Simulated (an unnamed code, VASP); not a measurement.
# Ni (linear Ni chain): VASP beside the unnamed code, part 2 of 2

One calculation is typed for both programs; each brings its own data sets. How far apart do they land? The cell is taken from a series of runs on this material, whose earlier steps may have relaxed, scaled, displaced or heated it; both programs get it as it stands.

VASP 6.6.1 and the unnamed code.

So far: The structure; the unnamed code: single point, PBE.

## 3. VASP: single point, PBE

Level of this step: PBE, spin-polarised from a ferromagnetic start; plane waves and PAW (Ni) (VASP).

The same cell, functional, mesh and smearing now go to VASP, with its own data sets.

Lines of VASP's logs that name or quote its potential files are left out.

INCAR

```
SYSTEM = Ni
PREC = Accurate
ENCUT = 520
EDIFF = 1E-06
NELM = 200
ISMEAR = -1
SIGMA = 0.05
LREAL = .FALSE.
ALGO = Normal
GGA = PE
NBANDS = 96
ISPIN = 2
MAGMOM = 1.12 1.12 1.09 1.13 1.15 1.11 1.11 1.15 1.13 1.09 1.12 1.12 1.12
LASPH = .TRUE.
LMAXMIX = 4
LORBIT = 11
LWAVE = .FALSE.
LCHARG = .FALSE.
ISIF = 2
GGA_COMPAT = .FALSE.
KPAR = 2
```

POSCAR

```
Ni
1.0
    7.5000000000      0.0000000000      0.0000000000
    0.0000000000      7.5000000000      0.0000000000
    0.0000000000      0.0000000000     32.5377794009
Ni
13
Direct
    0.5000000000      0.5000000000      0.0000000000
    0.5000000000      0.5000000000      0.0669937905
    0.5000000000      0.5000000000      0.1339875815
    0.5000000000      0.5000000000      0.2009813720
    0.5000000000      0.5000000000      0.2679751630
    0.5000000000      0.5000000000      0.3349689535
    0.5000000000      0.5000000000      0.5310434645
    0.5000000000      0.5000000000      0.5980372550
    0.5000000000      0.5000000000      0.6650310460
    0.5000000000      0.5000000000      0.7320248365
    0.5000000000      0.5000000000      0.7990186275
    0.5000000000      0.5000000000      0.8660124180
    0.5000000000      0.5000000000      0.9330062090
```

KPOINTS

```
Automatic mesh
0
Gamma
1 1 4
0 0 0
```

The projector-augmented-wave data sets are Ni (PBE family, release 64).

The run is started by

```console
> mpirun -np 4 vasp_std
```

Numbers of over 12 decimals in the logs are rounded to 6 here.

Output:

```text
[banner, memory and clock lines left out]
running    4 mpi-ranks, on    1 nodes
 distrk:  each k-point on    2 cores,    2 groups
 distr:  one band on    1 cores,    2 groups

 POSCAR found type information on POSCAR Ni
 POSCAR found :  1 types and      13 ions
 LDA part: xc-table for (Slater+PW92), standard interpolation
 POSCAR, INCAR and KPOINTS ok, starting setup
 FFT: planning ... GRIDC
 FFT: planning ... GRID_SOFT
 FFT: planning ... GRID
 WAVECAR not read
 entering main loop
       N       E                     dE             d eps       ncg     rms          rms(c)
DAV:   1     0.632765587731E+03    0.63277E+03   -0.41265E+04  1152   0.990E+02
DAV:   2    -0.532617881597E+01   -0.63809E+03   -0.60049E+03  1176   0.248E+02
DAV:   3    -0.372122027870E+02   -0.31886E+02   -0.30508E+02  1328   0.612E+01
DAV:   4    -0.378434232878E+02   -0.63122E+00   -0.62488E+00  1224   0.113E+01
DAV:   5    -0.378581105973E+02   -0.14687E-01   -0.14685E-01  1520   0.107E+00    0.264E+01
DAV:   6    -0.667827642635E+02   -0.28925E+02   -0.10145E+02  1424   0.174E+02    0.666E+01
DAV:   7    -0.600143849401E+02    0.67684E+01   -0.68166E+01  1384   0.815E+01    0.806E+01
DAV:   8    -0.481288589528E+02    0.11886E+02   -0.29746E+01  1384   0.457E+01    0.581E+01
DAV:   9    -0.423079531801E+02    0.58209E+01   -0.28698E+01  1328   0.395E+01    0.503E+01
DAV:  10    -0.409258678564E+02    0.13821E+01   -0.11677E+01  1400   0.340E+01    0.611E+01
DAV:  11    -0.387563897938E+02    0.21695E+01   -0.95103E+00  1288   0.302E+01    0.413E+01
DAV:  12    -0.361180858886E+02    0.26383E+01   -0.11301E+01  1376   0.319E+01    0.316E+01
DAV:  13    -0.352181254319E+02    0.89996E+00   -0.13690E+01  1296   0.257E+01    0.255E+01
DAV:  14    -0.351983461905E+02    0.19779E-01   -0.19256E+00  1416   0.214E+01    0.355E+01
[...]
DAV:  57    -0.341793652968E+02   -0.11904E-04   -0.28540E-06  1056   0.816E-03    0.859E-03
DAV:  58    -0.341793742931E+02   -0.89963E-05   -0.69273E-07   888   0.606E-03    0.422E-03
DAV:  59    -0.341793823472E+02   -0.80541E-05   -0.83988E-07   976   0.550E-03    0.582E-03
DAV:  60    -0.341793952565E+02   -0.12909E-04   -0.14012E-06   984   0.617E-03    0.558E-03
DAV:  61    -0.341794065055E+02   -0.11249E-04   -0.24148E-06  1016   0.872E-03    0.710E-03
DAV:  62    -0.341794091660E+02   -0.26605E-05   -0.10999E-06   952   0.626E-03    0.380E-03
DAV:  63    -0.341794112818E+02   -0.21159E-05   -0.93986E-07   888   0.490E-03    0.410E-03
DAV:  64    -0.341794118716E+02   -0.58975E-06   -0.87294E-07   920   0.459E-03
   1 F= -.34179412E+02 E0= -.33945444E+02  d E =-.467936E+00  mag=    14.6552
```

Parts of OUTCAR (step 3):

```text
ion  position               nearest neighbor table
   1  0.500  0.500  0.000-   2 2.18  13 2.18
   2  0.500  0.500  0.067-   1 2.18   3 2.18
   3  0.500  0.500  0.134-   4 2.18   2 2.18
   4  0.500  0.500  0.201-   3 2.18   5 2.18
   5  0.500  0.500  0.268-   6 2.18   4 2.18
   6  0.500  0.500  0.335-   5 2.18
   7  0.500  0.500  0.531-   8 2.18
   8  0.500  0.500  0.598-   7 2.18   9 2.18
   9  0.500  0.500  0.665-  10 2.18   8 2.18
  10  0.500  0.500  0.732-   9 2.18  11 2.18
  11  0.500  0.500  0.799-  12 2.18  10 2.18
  12  0.500  0.500  0.866-  11 2.18  13 2.18
  13  0.500  0.500  0.933-   1 2.18  12 2.18

  LATTYP: Found a simple tetragonal cell.
 ALAT       =     7.5000000000
 C/A-ratio  =     4.3383705868

 Subroutine GETGRP returns: Found 16 space group operations
 (whereof  8 operations were pure point group operations)

The static configuration has the point symmetry C_4v.
 The point group associated with its full space group is D_4h.

 Found      3 irreducible k-points:

   k-points           NKPTS =      3   k-points in BZ     NKDIM =      3   number of bands    NBANDS=     96

   dimension x,y,z NGX =    56 NGY =   56 NGZ =  250
   dimension x,y,z NGXF=   112 NGYF=  112 NGZF=  500

   ENCUT  =  520.0 eV  38.22 Ry    6.18 a.u.  13.95 13.95 60.50*2*pi/ulx,y,z

   NELECT =     130.0000    total number of electrons

 k-points in reciprocal lattice and weights: Automatic mesh
   0.00000000  0.00000000  0.00000000       0.250
   0.00000000  0.00000000  0.25000000       0.500
   0.00000000  0.00000000  0.50000000       0.250

 average (electrostatic) potential at core
       1 -94.5882       2 -94.5776       3 -94.5372       4 -94.5951       5 -94.6746
       6 -94.3578       7 -94.3578       8 -94.6746       9 -94.5951      10 -94.5372
      11 -94.5776      12 -94.5882      13 -94.5654

 E-fermi :  -3.6937

 spin component 1
 k-point     1 :       0.0000    0.0000    0.0000
  band No.  band energies     occupation
    ...
     68      -4.5099      1.00000
     69      -4.4510      1.00000
     70      -4.4025      1.00000
     71      -4.4025      1.00000
     72      -4.1611      0.99991
     73      -3.6445      0.27200
     74      -3.0179      0.00000
     75      -2.1911      0.00000
     76      -1.4942      0.00000
     77      -1.0185      0.00000
    ...

 k-point     2 :       0.0000    0.0000    0.2500
  band No.  band energies     occupation
    ...
     68      -4.5114      1.00000
     69      -4.4510      1.00000
     70      -4.4025      1.00000
     71      -4.4025      1.00000
     72      -4.1530      0.99990
     73      -3.6578      0.32808
     74      -2.9960      0.00000
     75      -2.2331      0.00000
     76      -1.4190      0.00000
     77      -1.0177      0.00000
    ...

 k-point     3 :       0.0000    0.0000    0.5000
  band No.  band energies     occupation
    ...
     68      -4.5126      1.00000
     69      -4.4510      1.00000
     70      -4.4026      1.00000
     71      -4.4026      1.00000
     72      -4.1449      0.99988
     73      -3.6710      0.38860
     74      -2.9734      0.00000
     75      -2.2725      0.00000
     76      -1.3316      0.00000
     77      -1.0169      0.00000
    ...

 spin component 2
 k-point     1 :       0.0000    0.0000    0.0000
  band No.  band energies     occupation
    ...
     53      -3.7596      0.78874
     54      -3.7587      0.78586
     55      -3.7416      0.72268
     56      -3.7202      0.62941
     57      -3.7194      0.62590
     58      -3.6865      0.46414
     59      -3.6860      0.46187
     60      -3.6724      0.39495
     61      -3.6724      0.39495
     62      -3.6655      0.36270
    ...

 k-point     2 :       0.0000    0.0000    0.2500
  band No.  band energies     occupation
    ...
     53      -3.7596      0.78884
     54      -3.7587      0.78602
     55      -3.7418      0.72345
     56      -3.7201      0.62931
     57      -3.7194      0.62576
     58      -3.6865      0.46419
     59      -3.6861      0.46194
     60      -3.6720      0.39327
     61      -3.6720      0.39327
     62      -3.6655      0.36269
    ...

 k-point     3 :       0.0000    0.0000    0.5000
  band No.  band energies     occupation
    ...
     53      -3.7596      0.78895
     54      -3.7588      0.78617
     55      -3.7420      0.72427
     56      -3.7201      0.62921
     57      -3.7194      0.62562
     58      -3.6865      0.46424
     59      -3.6861      0.46201
     60      -3.6716      0.39157
     61      -3.6716      0.39157
     62      -3.6655      0.36267
    ...

  Total       -1.2325739     -1.2325739     -2.4338790      0.0000000      0.0000000      0.0000000
  in kB       -1.0789793     -1.0789793     -2.1305863      0.0000000      0.0000000      0.0000000
  external PRESSURE =      -1.4295150 kB  Pullay stress =       0.0000000 kB

  energy-cutoff  :      520.00
  volume of cell :     1830.25
      direct lattice vectors                 reciprocal lattice vectors
     7.500000000  0.000000000  0.000000000     0.133333333  0.000000000  0.000000000
     0.000000000  7.500000000  0.000000000     0.000000000  0.133333333  0.000000000
     0.000000000  0.000000000 32.537779401     0.000000000  0.000000000  0.030733505

 POSITION                                       TOTAL-FORCE (eV/Angst)
 -----------------------------------------------------------------------------------
      3.75000      3.75000      0.00000        -0.000000      0.000000      0.073536
      3.75000      3.75000      2.17983         0.000000     -0.000000     -0.139603
      3.75000      3.75000      4.35966        -0.000000      0.000000      0.040433
      3.75000      3.75000      6.53949        -0.000000     -0.000000      0.100200
      3.75000      3.75000      8.71932        -0.000000     -0.000000      0.444731
      3.75000      3.75000     10.89915         0.000000      0.000000     -0.513649
      3.75000      3.75000     17.27898        -0.000000     -0.000000      0.513649
      3.75000      3.75000     19.45880        -0.000000      0.000000     -0.444731
      3.75000      3.75000     21.63863         0.000000      0.000000     -0.100200
      3.75000      3.75000     23.81846        -0.000000     -0.000000     -0.040433
      3.75000      3.75000     25.99829        -0.000000     -0.000000      0.139603
      3.75000      3.75000     28.17812        -0.000000      0.000000     -0.073536
      3.75000      3.75000     30.35795        -0.000000     -0.000000     -0.000000
 -----------------------------------------------------------------------------------
    total drift:                                0.000000      0.000000     -0.000006

  FREE ENERGIE OF THE ION-ELECTRON SYSTEM (eV)
  ---------------------------------------------------
  free  energy   TOTEN  =       -34.1794118716 eV

  energy  without entropy=      -33.7114763654  energy(sigma->0) =      -33.94544412

 total charge
# of ion       s       p       d       tot
------------------------------------------
    1        0.525   0.146   8.334   9.005
    2        0.556   0.140   8.315   9.011
    3        0.517   0.148   8.343   9.009
    4        0.564   0.132   8.322   9.018
    5        0.522   0.171   8.297   8.990
    6        0.503   0.052   8.341   8.896
    7        0.503   0.052   8.341   8.896
    8        0.522   0.171   8.297   8.990
    9        0.564   0.132   8.322   9.018
   10        0.517   0.148   8.343   9.009
   11        0.556   0.140   8.315   9.011
   12        0.525   0.146   8.334   9.005
   13        0.552   0.142   8.320   9.014
--------------------------------------------------
tot          6.927   1.720 108.226 116.873

 magnetization (x)
# of ion       s       p       d       tot
------------------------------------------
    1        0.031  -0.005   1.078   1.103
    2        0.021  -0.004   1.098   1.115
    3        0.024  -0.002   1.062   1.083
    4        0.034  -0.004   1.088   1.118
    5        0.014  -0.009   1.130   1.135
    6        0.030  -0.001   1.079   1.109
    7        0.030  -0.001   1.079   1.109
    8        0.014  -0.009   1.130   1.135
    9        0.034  -0.004   1.088   1.118
   10        0.024  -0.002   1.062   1.083
   11        0.021  -0.004   1.098   1.115
   12        0.031  -0.005   1.078   1.103
   13        0.018  -0.003   1.091   1.107
--------------------------------------------------
tot          0.325  -0.051  14.160  14.434
```

The magnetic state follows from one typed start and may not be the lowest.

## 4. Side by side

Known differences besides the potentials themselves: VASP starts from the moments at which the unnamed code ended; the data sets hold 234 valence electrons in the unnamed code (on its default PAW (the set named soft_2) files) and 130 in VASP; the cutoff is 420 eV in the unnamed code and 520 eV in VASP; site moments are counted in spheres of each program's own size. Total energies have different zeros and are not compared.

Both answers:

```tsv
quantity	unnamed code	VASP	difference
total moment (μB)	15.33	14.66	+0.68
moment on Ni8 (μB)	1.15	1.14	+0.01
moment on Ni5 (μB)	1.15	1.14	+0.01
moment on Ni4 (μB)	1.14	1.12	+0.02
moment on Ni9 (μB)	1.14	1.12	+0.02
moment on Ni11 (μB)	1.12	1.11	0.00
moment on Ni2 (μB)	1.12	1.11	0.00
moment on Ni6 (μB)	1.11	1.11	0.00
moment on Ni7 (μB)	1.11	1.11	0.00
```

The two runs ended with unlike total or site moments, perhaps in different magnetic states; the other differences may follow from that, so they don't measure the programs' precision.

## 5. Summary of results

```json
{
 "difference in total moment (single point, PBE)": "0.68 μB"
}
```

In words: The difference in total moment is 0.68 μB (single point, PBE). The data sets hold unlike numbers of valence electrons (234 in the unnamed code and 130 in VASP), so part of the differences may come from the potentials. The runs of the single point, PBE pair ended with unlike moments, so it says little about numerical agreement. What causes the difference of the single point, PBE pair stays open here. How closely two codes agree says nothing of how well the functional describes the real material.

[Lines on the potential files, build, host, timing and source positions are cut from VASP's logs without a mark.]

[Logs are printed without paths, hosts, clocks, repeated set-up lines and the standing remarks that a program may print on its own settings, such as how far it seeks lower states.]

[Hosts, paths, dates, database ids (printed as entryN), source tags and the programs' standing remarks are cut or masked in the printed files.]

[VASP runs that did not converge can be left out without a line of their own.]
